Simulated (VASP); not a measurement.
Calculation: PBEsol GGA, VASP's PBE PAW potentials (set 64) (plane waves; VASP).

The input files of a VASP run:

**KPOINTS**
```
k-points along high-symmetry lines
15
Line-mode
Reciprocal
  0.000000   0.000000   0.000000 ! GAMMA
  0.500000   0.000000   0.500000 ! X

  0.500000   0.000000   0.500000 ! X
  0.625000   0.250000   0.625000 ! U

  0.375000   0.375000   0.750000 ! K
  0.000000   0.000000   0.000000 ! GAMMA

  0.000000   0.000000   0.000000 ! GAMMA
  0.500000   0.500000   0.500000 ! L

  0.500000   0.500000   0.500000 ! L
  0.500000   0.250000   0.750000 ! W

  0.500000   0.250000   0.750000 ! W
  0.500000   0.000000   0.500000 ! X
```

POSCAR:
```
SnS
1
    0.0000000000     2.8711861476     2.8711861476
    2.8711861476     0.0000000000     2.8711861476
    2.8711861476     2.8711861476     0.0000000000
Sn S
1 1
Direct
  0.5000000000   0.5000000000   0.5000000000
  0.0000000000   0.0000000000   0.0000000000
```

### INCAR
```
SYSTEM = SnS
PREC = Accurate
ENCUT = 400
EDIFF = 1E-7
NELM = 100
ALGO = Normal
LREAL = .FALSE.
LASPH = .TRUE.
ISMEAR = 0
SIGMA = 0.05
GGA = PS
LMAXMIX = 4
LWAVE = .FALSE.
LCHARG = .FALSE.
LORBIT = 11
ICHARG = 11
```

POTCAR, in this order: Sn_d S (PBE.64 set). Program: vasp_std. Read from the step before: CHGCAR.

Output

OSZICAR:
```
       N       E                     dE             d eps       ncg     rms          rms(c)
DAV:   1     0.112330277961E+03    0.11233E+03   -0.91333E+03  2568   0.161E+03
DAV:   2    -0.133545948083E+00   -0.11246E+03   -0.10991E+03  2766   0.355E+02
DAV:   3    -0.991804743116E+01   -0.97845E+01   -0.96643E+01  3246   0.940E+01
DAV:   4    -0.101331014163E+02   -0.21505E+00   -0.21483E+00  2820   0.156E+01
DAV:   5    -0.101393973006E+02   -0.62959E-02   -0.62957E-02  3440   0.263E+00
DAV:   6    -0.101396466810E+02   -0.24938E-03   -0.24938E-03  3204   0.426E-01
DAV:   7    -0.101396556950E+02   -0.90140E-05   -0.90134E-05  3640   0.648E-02
DAV:   8    -0.101396557614E+02   -0.66366E-07   -0.66461E-07  2820   0.575E-03
   1 F= -.10139656E+02 E0= -.10139357E+02  d E =-.597312E-03
```

### OUTCAR
```
 val. band max:        6.9992725810   @ k =   0.5000   0.4643   0.5357

 cond. band min:       7.0212524177   @ k =   0.5000   0.4643   0.5357



 k-point     1 :       0.0000    0.0000    0.0000
  band No.  band energies     occupation
      1     -14.6673      2.00000
      2     -14.6673      2.00000
      3     -14.6673      2.00000
      4     -14.6616      2.00000
      5     -14.6616      2.00000
      6      -7.3861      2.00000
      7       2.1091      2.00000
      8       4.1652      2.00000
      9       4.1652      2.00000
     10       4.1652      2.00000
     11      11.7666      0.00000
     12      11.7666      0.00000
     13      11.7666      0.00000
     14      12.6930      0.00000

 k-point     2 :       0.0357    0.0000    0.0357
  band No.  band energies     occupation
      1     -14.6675      2.00000
      2     -14.6670      2.00000
      3     -14.6670      2.00000
      4     -14.6620      2.00000
      5     -14.6614      2.00000
      6      -7.3713      2.00000
      7       1.9960      2.00000
      8       4.1435      2.00000
      9       4.1435      2.00000
     10       4.3110      2.00000
     11      11.4421      0.00000
     12      11.6849      0.00000
     13      11.6849      0.00000
     14      12.5809      0.00000

 k-point     3 :       0.0714    0.0000    0.0714
  band No.  band energies     occupation
      1     -14.6679      2.00000
      2     -14.6658      2.00000
      3     -14.6658      2.00000
      4     -14.6631      2.00000
      5     -14.6609      2.00000
      6      -7.3269      2.00000
      7       1.7280      2.00000
      8       4.0800      2.00000
      9       4.0800      2.00000
     10       4.6713      2.00000
     11      10.7138      0.00000
     12      11.5391      0.00000
     13      11.5391      0.00000
     14      12.3038      0.00000

 k-point     4 :       0.1071    0.0000    0.1071
  band No.  band energies     occupation
      1     -14.6686      2.00000
...
```

The density is held fixed in this step, so its total energy and stress have no physical meaning. Unless said otherwise, spin-orbit coupling is left out, though it shifts the bands of the heavy elements here.

The structure comes from a computed database's SnS entry (Fm-3m); how it stands against other phases isn't given here. It was relaxed first.
